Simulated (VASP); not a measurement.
OSZICAR of a VASP run on Li:

**OSZICAR**
```
       N       E                     dE             d eps       ncg     rms          rms(c)
DAV:   1     0.300340955354E+02    0.30034E+02   -0.63064E+03   628   0.898E+02
DAV:   2     0.498048951937E+01   -0.25054E+02   -0.24251E+02   778   0.158E+02
DAV:   3    -0.623759521203E+01   -0.11218E+02   -0.11129E+02  1224   0.653E+01
DAV:   4    -0.765665708412E+01   -0.14191E+01   -0.14156E+01   876   0.385E+01
DAV:   5    -0.796420557556E+01   -0.30755E+00   -0.30747E+00  1144   0.119E+01    0.169E+00
DAV:   6    -0.721075730956E+01    0.75345E+00   -0.34567E+00   714   0.452E+00    0.884E-01
DAV:   7    -0.714689016285E+01    0.63867E-01   -0.26289E-01   850   0.168E+00    0.464E-01
DAV:   8    -0.710017037192E+01    0.46720E-01   -0.56542E-02   784   0.963E-01    0.226E-01
DAV:   9    -0.709485786708E+01    0.53125E-02   -0.14325E-02   990   0.399E-01    0.100E-01
DAV:  10    -0.709239600113E+01    0.24619E-02   -0.46899E-03   782   0.258E-01    0.721E-02
DAV:  11    -0.709360998649E+01   -0.12140E-02   -0.15482E-03   746   0.159E-01    0.303E-02
DAV:  12    -0.709425046153E+01   -0.64048E-03   -0.12517E-03   782   0.109E-01    0.241E-02
DAV:  13    -0.709488464107E+01   -0.63418E-03   -0.71081E-04   722   0.870E-02    0.152E-02
DAV:  14    -0.709498568155E+01   -0.10104E-03   -0.19052E-04   734   0.434E-02    0.571E-03
DAV:  15    -0.709502858638E+01   -0.42905E-04   -0.28270E-05   802   0.177E-02    0.224E-03
DAV:  16    -0.709504323229E+01   -0.14646E-04   -0.40015E-06   622   0.707E-03    0.207E-03
DAV:  17    -0.709507712394E+01   -0.33892E-04   -0.39523E-06   592   0.591E-03    0.901E-04
DAV:  18    -0.709508518406E+01   -0.80601E-05   -0.50152E-07   422   0.285E-03
   1 F= -.70950852E+01 E0= -.70955978E+01  d E =-.709509E+01
       N       E                     dE             d eps       ncg     rms          rms(c)
DAV:   1    -0.709568104910E+01   -0.60393E-03   -0.16007E-01   628   0.479E+00    0.118E-02
DAV:   2    -0.709578240603E+01   -0.10136E-03   -0.10889E-03   692   0.376E-01    0.585E-03
DAV:   3    -0.709578302084E+01   -0.61481E-06   -0.49665E-05  1056   0.613E-02    0.149E-03
DAV:   4    -0.709578298192E+01    0.38917E-07   -0.93364E-07   390   0.953E-03
   2 F= -.70957830E+01 E0= -.70962929E+01  d E =-.697798E-03
       N       E                     dE             d eps       ncg     rms          rms(c)
DAV:   1    -0.709647910872E+01   -0.69609E-03   -0.14399E+00   620   0.144E+01    0.359E-02
DAV:   2    -0.709740336660E+01   -0.92426E-03   -0.10005E-02   646   0.114E+00    0.175E-02
DAV:   3    -0.709741263261E+01   -0.92660E-05   -0.47907E-04  1030   0.191E-01    0.655E-03
DAV:   4    -0.709741225088E+01    0.38173E-06   -0.10997E-05   602   0.334E-02
   3 F= -.70974123E+01 E0= -.70979043E+01  d E =-.232707E-02
       N       E                     dE             d eps       ncg     rms          rms(c)
DAV:   1    -0.709463444301E+01    0.27782E-02   -0.57506E+00   620   0.287E+01    0.761E-02
DAV:   2    -0.709850089432E+01   -0.38665E-02   -0.42414E-02   644   0.232E+00    0.348E-02
DAV:   3    -0.709859126422E+01   -0.90370E-04   -0.23472E-03  1026   0.421E-01    0.206E-02
DAV:   4    -0.709858399982E+01    0.72644E-05   -0.45902E-05   736   0.739E-02
   4 F= -.70985840E+01 E0= -.70989883E+01  d E =-.349882E-02
```

Task: Which electronic solver shows in the log?

Result: It is blocked Davidson (ALGO = Normal, or the opening steps of other solvers). The INCAR had ALGO = Normal.

Task: Can the final energy be trusted as converged?

Result: The run converged. It stopped with EDIFF = 1E-5, NELM = 100, NSW = 50 and EDIFFG = -0.03 after 4 ionic steps (PBE GGA, plane waves, VASP's PBE PAW potentials (set 64)).

The cell is a thin slab with vacuum, built from Li (bcc): (110) face.
